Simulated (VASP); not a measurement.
Write the native input for VASP 6.6.1 that does the following.

| Property | Result |
| --- | --- |
| Task | single point |
| Functional | PBE |
| Potentials or basis | VASP PAW PBE potentials, release 64 (Si, Te) |
| Cutoff | 520 eV |
| k mesh | 6 × 6 × 6 |
| Occupations | fermi-dirac, width 0.02 eV |
| Spin | collinear spin, zero start |
| Starting moments | [-0.0, -0.0, -0.0] μB |
| Dipole correction | no |
| Further INCAR settings | ALGO = Normal; EDIFF = 1e-06; NBANDS = 19 |

The structure of SiTe2 lies in POSCAR:

```
SiTe2
1.0
    1.9286588714      1.1135117186      6.0412807703
   -1.9286588714      1.1135117186      6.0412807703
    0.0000000000     -2.2270234371      6.0412807703
Si Te
1 2
Direct
   -0.0012317406     -0.0012317406     -0.0012317406
    0.4308317628      0.4308317628      0.4308317628
    0.2370666445      0.2370666445      0.2370666445
```

The cell was built by a generator and needn't be a form met in nature.

One way to write it, as run:

INCAR

```
SYSTEM = SiTe2
PREC = Accurate ; ENCUT = 520
EDIFF = 1E-6 ; ISMEAR = -1
SIGMA = 0.02 ; LREAL = .False.
LASPH = .True. ; NELM = 150
ALGO = Normal ; ISIF = 2
LWAVE = .False. ; LCHARG = .False.
ISPIN = 2 ; MAGMOM = 0 0 0
LORBIT = 11 ; GGA = PE
NBANDS = 19
```

KPOINTS

```
regular mesh
0
Gamma
  6 6 6
  0 0 0
```

Potentials or basis: VASP PAW PBE potentials, release 64 (Si, Te).

Command:

```console
$ cat potpaw_PBE.64/Si/POTCAR potpaw_PBE.64/Te/POTCAR > POTCAR
$ mpirun -np 1 vasp_std > vasp.out
```

Results of the run:

- Pressure: 1.1 GPa
- Largest force: 0.066 eV/Å
- Band gap on the k mesh: none (metal or under the smearing width)
- Net moment: 0.00 μB per cell
- Valence electrons inside the program's atomic spheres: Si 1.50; Te 3.31, 3.32

It took 90 s on 1 thread of Intel(R) Xeon(R) Platinum 8375C CPU @ 2.90GHz (Ice Lake), on a shared host, peak memory 0.43 GiB.
